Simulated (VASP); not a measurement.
Calculation: PBE GGA, VASP's PBE PAW potentials (set 64) (plane waves; VASP).

A VASP calculation is set up with these files.

### INCAR
```
SYSTEM = HfO2 on TiN
PREC = Normal
ENCUT = 450
EDIFF = 1E-6
NELM = 100
ALGO = Normal
LREAL = Auto
LASPH = .TRUE.
ISMEAR = 1
SIGMA = 0.1
GGA = PE
LMAXMIX = 6
LWAVE = .FALSE.
LCHARG = .FALSE.
NELMIN = 4
LDIPOL = .TRUE.
IDIPOL = 3
DIPOL = 0.5 0.5 0.5
SYMPREC = 1E-4
LVHAR = .TRUE.
LORBIT = 11
```

### KPOINTS
```
Automatic mesh
0
Gamma
5 5 1
0 0 0
```

**POSCAR**
```
HfO2 on TiN
6.2217040
  1.0000000000   0.0000000000   0.0000000000
 -0.5000000000   0.8660254490   0.0000000000
  0.0000000000   0.0000000000   4.9105937859
N Ti O Hf
12 12 18 9
Cartesian
  0.2529407384   0.1400884429   2.1524415152
  0.0000000000   0.0000000000   1.7834491235
 -0.0000458357   0.2887060629   1.3937286337
 -0.0000005000   0.5773505880   2.1524992579
 -0.2501055191   0.4338357812   1.7838964796
 -0.2499493103   0.7217121124   1.3937286337
  0.7522089868   0.1490097611   2.1524415152
  0.0007655476   0.8657053028   1.7838964796
  0.5000005000   0.2886748610   1.3937851389
  0.4948487748   0.5769281110   2.1524415152
  0.2493399715   0.4325098139   1.7838964796
  0.2499966462   0.7216318565   1.3937286337
  0.0006342418   0.2881805635   2.0291407101
  0.2492920541   0.1445515722   1.6018848107
  0.0000000000   0.0000000000   1.2199654699
 -0.2507444450   0.7213858977   2.0291407101
 -0.0000005000   0.5773505880   1.6021167341
 -0.2499506558   0.4329454412   1.2199866527
  0.5000005000   0.2886748610   2.0276755343
  0.7501681459   0.1436183430   1.6018848107
 -0.0000829413   0.8660163574   1.2199866527
  0.2501117033   0.7224835707   2.0291407101
  0.5005383001   0.5778563999   1.6018848107
  0.2500335969   0.4330890995   1.2199866527
  0.1653536833   0.2904953721   2.5332986960
  0.3333590963   0.0000802987   2.9970404178
  0.0000000000   0.0000000000   2.7673704035
  0.0000000000   0.0000000000   3.4645451393
  0.1667120578   0.2886335456   3.2362024699
 -0.1667062541   0.8660099249   3.7080541885
  0.1657467996   0.8639782608   2.5332986960
  0.3333899926   0.5772878386   2.9970404178
 -0.0000005000   0.5773505880   2.7677403976
 -0.0000005000   0.5773505880   3.4645482099
  0.6666800012   0.0000601120   3.2362024699
  0.3333396828   0.5773923451   3.7080541885
 -0.3311004829   0.5775772651   2.5332986960
  0.8332509112   0.2886573117   2.9970404178
  0.5000005000   0.2886748610   2.7673168525
  0.5000005000   0.2886748610   3.4644531335
  0.6666079409   0.5773317915   3.2362024699
 -0.1666334286   0.2886486279   3.7080541885
  0.3333812965   0.0001601804   2.6467455534
  0.0000000000   0.0000000000   3.1117514599
  0.1667061507   0.2885839524   3.5818627031
  0.3334480720   0.5772286718   2.6467455534
 -0.0000005000   0.5773505880   3.1114390136
  0.6667259038   0.0000797928   3.5818627031
  0.8331706315   0.2886365968   2.6467455534
  0.5000005000   0.2886748610   3.1119512877
  0.6665679455   0.5773617038   3.5818627031
```

POTCAR, in this order: N Ti O Hf (PBE.64 set). Program: vasp_std. Read from the step before: WAVECAR.

Output

File OUTCAR:
```
 ion  position               nearest neighbor table
   1  0.334  0.162  0.438-  16 1.93  19 1.95  13 1.98
   2  0.000  0.000  0.363-  14 2.12  23 2.12  20 2.12  22 2.36  13 2.36  16 2.36
   3  0.167  0.333  0.284-  18 2.10  15 2.10  24 2.10  14 2.21  17 2.21  20 2.22
   4  0.333  0.667  0.438-  16 1.96  22 1.96  13 1.96
   5  0.000  0.501  0.363-  23 2.12  17 2.12  20 2.13  16 2.35  19 2.35  13 2.36
   6  0.167  0.833  0.284-  21 2.10  15 2.10  18 2.10  23 2.21  17 2.21  14 2.22
   7  0.838  0.172  0.438-  13 1.93  19 1.95  22 1.98
   8  0.501  1.000  0.363-  20 2.12  17 2.12  14 2.13  22 2.35  19 2.35  16 2.36
   9  0.667  0.333  0.284-  18 2.10  21 2.10  24 2.10  20 2.22  14 2.22  23 2.22
  10  0.828  0.666  0.438-  22 1.93  19 1.95  16 1.98
  11  0.499  0.499  0.363-  14 2.12  17 2.12  23 2.13  13 2.35  19 2.35  22 2.36
  12  0.667  0.833  0.284-  24 2.10  15 2.10  21 2.10  20 2.21  17 2.21  23 2.22
  13  0.167  0.333  0.413-   7 1.93   4 1.96   1 1.98  11 2.35   2 2.36   5 2.36  22 3.11  16 3.11
                            19 3.11  19 3.11  16 3.12  22 3.12
  14  0.333  0.167  0.326-   2 2.12  11 2.12   8 2.13   3 2.21   6 2.22   9 2.22  15 2.98  24 2.98
                            21 2.98  20 3.11  23 3.11  17 3.11  17 3.11  20 3.12  23 3.12
  15  0.000  0.000  0.248-  12 2.10   3 2.10   6 2.10  14 2.98  23 2.98  20 2.98  21 3.11  24 3.11
                            18 3.11  21 3.11  18 3.11  24 3.11
  16  0.166  0.833  0.413-   1 1.93   4 1.96  10 1.98   5 2.35   2 2.36   8 2.36  22 3.11  13 3.11
                            19 3.11  19 3.11  22 3.12  13 3.12
  17  0.333  0.667  0.326-   5 2.12   8 2.12  11 2.12   6 2.21  12 2.21   3 2.21  18 2.98  21 2.98
                            24 2.98  23 3.11  20 3.11  14 3.11  23 3.11  14 3.11  20 3.11
  18  0.000  0.500  0.248-   3 2.10   9 2.10   6 2.10  23 2.98  17 2.98  20 2.98  15 3.11  24 3.11
                            21 3.11  24 3.11  21 3.11  15 3.11
...
```

File OSZICAR:
```
       N       E                     dE             d eps       ncg     rms          rms(c)
DAV:   1    -0.487505607663E+03   -0.48751E+03   -0.62082E-02  2344   0.487E-01    0.453E-01
DAV:   2    -0.491501096457E+03   -0.39955E+01   -0.28913E+01  2440   0.579E+00    0.160E+01
DAV:   3    -0.487405805171E+03    0.40953E+01   -0.80835E+00  2544   0.558E+00    0.142E+00
DAV:   4    -0.487486334336E+03   -0.80529E-01   -0.26600E-01  2288   0.111E+00    0.579E-01
DAV:   5    -0.487497238853E+03   -0.10905E-01   -0.33763E-02  2208   0.524E-01    0.402E-01
DAV:   6    -0.487493664122E+03    0.35747E-02   -0.66731E-03  2168   0.283E-01    0.238E-01
DAV:   7    -0.487493279101E+03    0.38502E-03   -0.11647E-03  2176   0.807E-02    0.203E-01
DAV:   8    -0.487492848276E+03    0.43082E-03   -0.37090E-04  2200   0.451E-02    0.148E-01
DAV:   9    -0.487492742671E+03    0.10560E-03   -0.16272E-04  2224   0.308E-02    0.124E-01
DAV:  10    -0.487492512040E+03    0.23063E-03   -0.17793E-04  2632   0.433E-02    0.887E-02
DAV:  11    -0.487492433574E+03    0.78466E-04   -0.15002E-04  2168   0.395E-02    0.769E-02
DAV:  12    -0.487492385813E+03    0.47761E-04   -0.57948E-05  2040   0.222E-02    0.610E-02
DAV:  13    -0.487492365324E+03    0.20489E-04   -0.13901E-05  1808   0.967E-03    0.525E-02
DAV:  14    -0.487492358561E+03    0.67630E-05   -0.33680E-06  1144   0.706E-03    0.513E-02
DAV:  15    -0.487492308480E+03    0.50081E-04   -0.48667E-05  2400   0.228E-02    0.368E-02
DAV:  16    -0.487492278020E+03    0.30460E-04   -0.71334E-05  2336   0.259E-02    0.187E-02
DAV:  17    -0.487492282161E+03   -0.41402E-05   -0.16137E-05  1576   0.893E-03    0.164E-02
DAV:  18    -0.487492281238E+03    0.92278E-06   -0.76804E-07   912   0.257E-03
   1 F= -.48749228E+03 E0= -.48749338E+03  d E =0.330328E-02
```

OUTCAR:
```
------------------------ aborting loop because EDIFF is reached ----------------------------------------
  FORCE on cell =-STRESS in cart. coord.  units (eV):
  Direction    XX          YY          ZZ          XY          YZ          ZX
  --------------------------------------------------------------------------------------
  Total      -55.5987802    -55.5987860    -11.9864758     -0.0000009      0.0000000      0.0000000
  in kB      -86.9727386    -86.9727476    -18.7503506     -0.0000015      0.0000000      0.0000000
  external PRESSURE =     -64.2319456 kB  Pullay stress =       0.0000000 kB
  volume of cell :     1024.22
      direct lattice vectors                 reciprocal lattice vectors
     6.221704000  0.000000000  0.000000000     0.160727672  0.092796160  0.000000000
    -3.110852000  5.388154000  0.000000000     0.000000000  0.185592320  0.000000000
     0.000000000  0.000000000 30.552261000     0.000000000  0.000000000  0.032730802
 POSITION                                       TOTAL-FORCE (eV/Angst)
 -----------------------------------------------------------------------------------
      1.57372      0.87159     13.39185         0.135911     -0.106897     -0.483084
      0.00000      0.00000     11.09609        -0.000000     -0.000000      0.008470
     -0.00029      1.79624      8.67137        -0.002528     -0.004573      0.028373
     -0.00000      3.59210     13.39221        -0.000000     -0.000000     -0.523393
     -1.55608      2.69920     11.09888        -0.007439     -0.023722     -0.075514
     -1.55511      4.49028      8.67137        -0.002697      0.004476      0.028373
      4.68002      0.92709     13.39185         0.024620      0.171151     -0.483084
      0.00476      5.38616     11.09888        -0.016824      0.018303     -0.075514
      3.11086      1.79605      8.67172        -0.000000     -0.000000      0.022659
      3.07880      3.58948     13.39185        -0.160531     -0.064254     -0.483084
      1.55132      2.69095     11.09888         0.024263      0.005419     -0.075514
      1.55541      4.48978      8.67137         0.005224      0.000097      0.028373
      0.00395      1.79297     12.62471         0.081191      0.219918     -0.024973
      1.55102      0.89936      9.96645         0.048877      0.032292     -0.125967
      0.00000      0.00000      7.59026        -0.000000     -0.000000      0.337559
     -1.56006      4.48825     12.62471         0.149859     -0.180272     -0.024973
     -0.00000      3.59210      9.96790        -0.000000     -0.000000     -0.061945
     -1.55512      2.69366      7.59040        -0.007529     -0.002764      0.360954
      3.11086      1.79605     12.61560        -0.000000     -0.000000     -0.193080
      4.66732      0.89355      9.96645        -0.052404      0.026183     -0.125967
     -0.00052      5.38810      7.59040         0.001371      0.007903      0.360954
      1.55612      4.49508     12.62471        -0.231050     -0.039646     -0.024973
      3.11420      3.59525      9.96645         0.003527     -0.058474     -0.125967
      1.55564      2.69455      7.59040         0.006159     -0.005138      0.360954
      1.02878      1.80738     15.76143        -0.077670      0.073187      0.069904
      2.07406      0.00050     18.64670        -0.007458      0.007000     -0.370356
      0.00000      0.00000     17.21776        -0.000000     -0.000000     -0.144741
      0.00000      0.00000     21.55537        -0.000000     -0.000000     -0.112051
      1.03723      1.79579     20.13469        -0.005981     -0.000414     -0.242986
     -1.03720      5.38806     23.07042         0.000728      0.002565      0.053248
      1.03123      5.37542     15.76143        -0.024547     -0.103858      0.069904
      2.07425      3.59171     18.64670         0.009791      0.002959     -0.370356
     -0.00000      3.59210     17.22006        -0.000000     -0.000000     -0.007344
     -0.00000      3.59210     21.55539        -0.000000     -0.000000     -0.104139
      4.14789      0.00037     20.13469         0.003349     -0.004973     -0.242986
      2.07394      3.59236     23.07042         0.001857     -0.001913      0.053248
     -2.06001      3.59351     15.76143         0.102217      0.030671      0.069904
      5.18424      1.79594     18.64670        -0.002333     -0.009959     -0.370356
      3.11086      1.79605     17.21743        -0.000000     -0.000000     -0.173523
      3.11086      1.79605     21.55480        -0.000000     -0.000000     -0.104100
      4.14744      3.59199     20.13469         0.002632      0.005387     -0.242986
     -1.03674      1.79589     23.07042        -0.002585     -0.000652      0.053248
      2.07420      0.00100     16.46727         0.010513     -0.051298      0.789406
      0.00000      0.00000     19.36040        -0.000000     -0.000000      0.678361
      1.03720      1.79548     22.28529        -0.013409      0.000480     -0.318484
      2.07462      3.59135     16.46727        -0.049682      0.016545      0.789406
     -0.00000      3.59210     19.35845        -0.000000     -0.000000      0.688570
      4.14817      0.00050     22.28529         0.006289     -0.011852     -0.318484
      5.18374      1.79581     16.46727         0.039169      0.034753      0.789406
      3.11086      1.79605     19.36164        -0.000000     -0.000000      0.707136
      4.14719      3.59217     22.28529         0.007120      0.011372     -0.318484
 -----------------------------------------------------------------------------------
    total drift:                                0.000211      0.000217     -0.057311
  FREE ENERGIE OF THE ION-ELECTRON SYSTEM (eV)
  ---------------------------------------------------
  free  energy   TOTEN  =      -487.4922812378 eV

  energy  without entropy=     -487.4955845142  energy(sigma->0) =     -487.49338233

 total charge

# of ion       s       p       d       tot
------------------------------------------
    1        1.298   2.388   0.000   3.686
    2        1.256   2.403   0.000   3.660
    3        1.260   2.417   0.000   3.677
    4        1.297   2.386   0.000   3.683
    5        1.256   2.400   0.000   3.657
    6        1.260   2.417   0.000   3.677
    7        1.298   2.388   0.000   3.686
    8        1.256   2.400   0.000   3.657
    9        1.260   2.416   0.000   3.676
   10        1.298   2.388   0.000   3.686
   11        1.256   2.400   0.000   3.657
   12        1.260   2.417   0.000   3.677
   13        0.510   0.855   2.668   4.033
   14        0.445   0.778   2.597   3.820
   15        0.435   0.611   2.523   3.568
   16        0.510   0.855   2.668   4.033
   17        0.446   0.779   2.598   3.823
   18        0.435   0.611   2.522   3.568
   19        0.512   0.858   2.667   4.036
   20        0.445   0.778   2.597   3.820
   21        0.435   0.611   2.522   3.568
   22        0.510   0.855   2.668   4.033
   23        0.445   0.778   2.597   3.820
   24        0.435   0.611   2.522   3.568
   25        1.572   3.462   0.000   5.035
   26        1.572   3.543   0.000   5.115
   27        1.573   3.547   0.000   5.120
   28        1.572   3.540   0.000   5.112
   29        1.572   3.538   0.000   5.110
   30        1.566   3.447   0.000   5.014
   31        1.572   3.462   0.000   5.035
   32        1.572   3.543   0.000   5.115
   33        1.573   3.546   0.000   5.119
...
```
(Selected blocks of OUTCAR.)

This is a single static step at a geometry that is not relaxed: forces reach 0.79 eV/Å.  At this cut-off the stress carries a Pulay error, which pulls relaxed volumes low.

The cell is a model stack with vacuum: cubic fluorite HfO2 (not the monoclinic ground state) on rock-salt TiN, both stacked along the cube's body diagonal and held on one in-plane lattice. The TiN is stretched in plane to fit the oxide, so the in-plane stress (tensile, negative in VASP's sign) includes this imposed strain as well as the Pulay error.
